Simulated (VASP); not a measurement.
Calculation: PBEsol GGA with spin-orbit coupling, VASP's PBE PAW potentials (set 64) (plane waves; VASP).

Input for VASP

KPOINTS:
```
Automatic mesh
0
Gamma
3 3 4
0 0 0
```

### INCAR
```
ALGO=Normal
EDIFF=1E-6
ENCUT=300
GGA=PS
GGA_COMPAT=.False.
ISIF=2
ISMEAR=-1
LASPH=.True.
LCHARG=.False.
LMAXMIX=4
LNONCOLLINEAR=.True.
LORBIT=11
LREAL=.False.
LSORBIT=.True.
LWAVE=.False.
MAGMOM=18*0.0
NELM=100
PREC=Accurate
SIGMA=0.1
SYSTEM=FeTe2
```

**POSCAR**
```
FeTe2
1
    5.2440500000     0.0000000000     0.0000000000
    0.0000000000     6.2427700000     0.0000000000
    0.0000000000     0.0000000000     3.8744600000
Fe Te
2 4
Direct
  0.0000000000   0.0000000000   0.0000000000
  0.5000000000   0.5000000000   0.5000000000
  0.2243300000   0.3627900000   0.0000000000
  0.7756700000   0.6372100000   0.0000000000
  0.7243300000   0.1372100000   0.5000000000
  0.2756700000   0.8627900000   0.5000000000
```

POTCAR, in this order: Fe Te (PBE.64 set). Program: vasp_ncl.

The resulting files:

**OSZICAR**
```
       N       E                     dE             d eps       ncg     rms          rms(c)
DAV:   1     0.232970706148E+03    0.23297E+03   -0.11007E+04  1152   0.987E+02
DAV:   2    -0.661128255972E+01   -0.23958E+03   -0.23188E+03  1152   0.300E+02
DAV:   3    -0.344470440135E+02   -0.27836E+02   -0.26378E+02  1664   0.998E+01
DAV:   4    -0.359271564649E+02   -0.14801E+01   -0.14596E+01  1616   0.262E+01
DAV:   5    -0.359744423128E+02   -0.47286E-01   -0.47166E-01  1584   0.447E+00    0.188E+01
DAV:   6    -0.435639308396E+02   -0.75895E+01   -0.73785E+01  1712   0.102E+02    0.309E+01
DAV:   7    -0.337837137393E+02    0.97802E+01   -0.40490E+01  1720   0.101E+02    0.102E+01
DAV:   8    -0.340778005473E+02   -0.29409E+00   -0.47067E+00  1248   0.102E+01    0.551E+00
DAV:   9    -0.339036593838E+02    0.17414E+00   -0.65852E-01  1704   0.100E+01    0.288E+00
DAV:  10    -0.339034835457E+02    0.17584E-03   -0.30119E-02  1472   0.115E+00    0.212E+00
DAV:  11    -0.338982511909E+02    0.52324E-02   -0.13497E-02  1768   0.116E+00    0.629E-01
DAV:  12    -0.338979385363E+02    0.31265E-03   -0.16300E-03  1712   0.339E-01    0.273E-01
DAV:  13    -0.338978994853E+02    0.39051E-04   -0.73007E-05  1536   0.742E-02    0.164E-01
DAV:  14    -0.338978847743E+02    0.14711E-04   -0.19833E-05  1680   0.333E-02    0.884E-02
DAV:  15    -0.338978790501E+02    0.57242E-05   -0.12868E-05  1688   0.360E-02    0.298E-02
DAV:  16    -0.338978788006E+02    0.24954E-06   -0.90675E-07   824   0.117E-02
   1 F= -.33897879E+02 E0= -.33874907E+02  d E =-.459436E-01  mag=    -0.0000     0.0000    -0.0000
```

OUTCAR:
```
------------------------ aborting loop because EDIFF is reached ----------------------------------------
  FORCE on cell =-STRESS in cart. coord.  units (eV):
  Direction    XX          YY          ZZ          XY          YZ          ZX
  --------------------------------------------------------------------------------------
  Total       -2.3702018     -2.8471329     -3.1040112     -0.0000000      0.0000000      0.0000000
  in kB      -29.9392261    -35.9635852    -39.2083464     -0.0000000      0.0000000      0.0000000
  external PRESSURE =     -35.0370526 kB  Pullay stress =       0.0000000 kB
  volume of cell :      126.84
      direct lattice vectors                 reciprocal lattice vectors
     5.244050000  0.000000000  0.000000000     0.190692308  0.000000000  0.000000000
     0.000000000  6.242770000  0.000000000     0.000000000  0.160185302  0.000000000
     0.000000000  0.000000000  3.874460000     0.000000000  0.000000000  0.258100484
 POSITION                                       TOTAL-FORCE (eV/Angst)
 -----------------------------------------------------------------------------------
      0.00000      0.00000      0.00000         0.000000      0.000000      0.000000
      2.62202      3.12139      1.93723         0.000000      0.000000      0.000000
      1.17640      2.26481      0.00000         0.230837     -0.141416      0.000000
      4.06765      3.97796      0.00000        -0.230837      0.141416     -0.000000
      3.79842      0.85657      1.93723         0.230837      0.141416      0.000000
      1.44563      5.38620      1.93723        -0.230837     -0.141416     -0.000000
 -----------------------------------------------------------------------------------
    total drift:                               -0.000000      0.000000      0.000000
  FREE ENERGIE OF THE ION-ELECTRON SYSTEM (eV)
  ---------------------------------------------------
  free  energy   TOTEN  =       -33.8978788006 eV

  energy  without entropy=      -33.8519351541  energy(sigma->0) =      -33.87490698

 total charge

# of ion       s       p       d       tot
------------------------------------------
    1        0.388   0.492   6.473   7.352
    2        0.388   0.492   6.473   7.352
    3        1.370   1.917   0.088   3.374
    4        1.370   1.917   0.088   3.374
    5        1.370   1.917   0.088   3.374
    6        1.370   1.917   0.088   3.374
--------------------------------------------------
tot          6.255   8.650  13.296  28.201

 magnetization (x)

# of ion       s       p       d       tot
------------------------------------------
    1        0.000   0.000   0.000   0.000
    2        0.000   0.000   0.000   0.000
    3        0.000   0.000   0.000   0.000
    4        0.000   0.000   0.000   0.000
    5        0.000   0.000   0.000   0.000
    6        0.000   0.000   0.000   0.000
--------------------------------------------------
tot          0.000   0.000   0.000   0.000

 magnetization (y)

# of ion       s       p       d       tot
------------------------------------------
    1        0.000   0.000   0.000   0.000
    2        0.000   0.000   0.000   0.000
    3        0.000   0.000   0.000   0.000
    4        0.000   0.000   0.000   0.000
    5        0.000   0.000   0.000   0.000
    6        0.000   0.000   0.000   0.000
--------------------------------------------------
tot          0.000   0.000   0.000   0.000

 magnetization (z)

# of ion       s       p       d       tot
------------------------------------------
    1       -0.000  -0.000  -0.007  -0.007
    2        0.000   0.000   0.007   0.007
    3       -0.000  -0.000  -0.000  -0.000
    4       -0.000  -0.000  -0.000  -0.000
    5        0.000   0.000   0.000   0.000
    6        0.000   0.000   0.000   0.000
--------------------------------------------------
tot         -0.000   0.000  -0.000  -0.000

 Ion:    1  E_soc:     -0.0182823

 Ion:    2  E_soc:     -0.0182823

 Ion:    3  E_soc:     -0.2014543

 Ion:    4  E_soc:     -0.2014543

 Ion:    5  E_soc:     -0.2014543

 Ion:    6  E_soc:     -0.2014543
```
(Selected blocks of OUTCAR.)

### OUTCAR
```
 val. band max:        8.1082504447   @ k =   0.0000   0.0000   0.2500

 cond. band min:       8.5217148821   @ k =   0.3333   0.0000   0.0000


 Fermi energy:         8.4929272756

 k-point     1 :       0.0000    0.0000    0.0000
  band No.  band energies     occupation
      1      -5.9134      1.00000
      2      -5.9134      1.00000
      3      -3.3982      1.00000
      4      -3.3982      1.00000
      5      -2.8119      1.00000
      6      -2.8119      1.00000
      7      -2.1620      1.00000
      8      -2.1620      1.00000
      9       1.6270      1.00000
     10       1.6270      1.00000
     11       2.9259      1.00000
     12       2.9259      1.00000
     13       4.1290      1.00000
     14       4.1290      1.00000
     15       4.2410      1.00000
     16       4.2410      1.00000
     17       5.0594      1.00000
     18       5.0594      1.00000
     19       5.3896      1.00000
     20       5.3896      1.00000
     21       5.5596      1.00000
     22       5.5596      1.00000
     23       5.6437      1.00000
     24       5.6437      1.00000
     25       5.7755      1.00000
     26       5.7755      1.00000
     27       7.0517      1.00000
     28       7.0517      1.00000
     29       7.3105      0.99999
     30       7.3105      0.99999
     31       7.3976      0.99998
     32       7.3976      0.99998
     33       7.4551      0.99997
     34       7.4551      0.99997
     35       7.5316      0.99993
     36       7.5316      0.99993
     37       7.8721      0.99799
     38       7.8721      0.99799
     39       8.0581      0.98724
     40       8.0581      0.98724
     41       8.8807      0.02027
     42       8.8807      0.02027
     43       9.7645      0.00000
     44       9.7645      0.00000
     45      10.7481      0.00000
     46      10.7481      0.00000
     47      11.1463      0.00000
     48      11.1903      0.00000

 k-point     2 :       0.3333    0.0000    0.0000
  band No.  band energies     occupation
...
```

At this cut-off the stress carries a Pulay error, which pulls relaxed volumes low.

The structure comes from a computed database's FeTe2 entry (Pnnm); how it stands against other phases isn't given here. The cell was not relaxed at this level. The k-mesh is coarse (spacing up to 0.41 per Å, 2π included), so the numbers may not be converged in it. The run is one of a series of settings (GGA_COMPAT = .FALSE., LNONCOLLINEAR = .TRUE., LSORBIT = .TRUE., MAGMOM = 0.0 0.0 0.0 0.0 0.0 0.0 0.0 0.0 0.0 0.0 0.0 0.0 0.0 0.0 0.0 0.0 0.0 0.0, program vasp_ncl against the base run), some of them coarse on purpose.
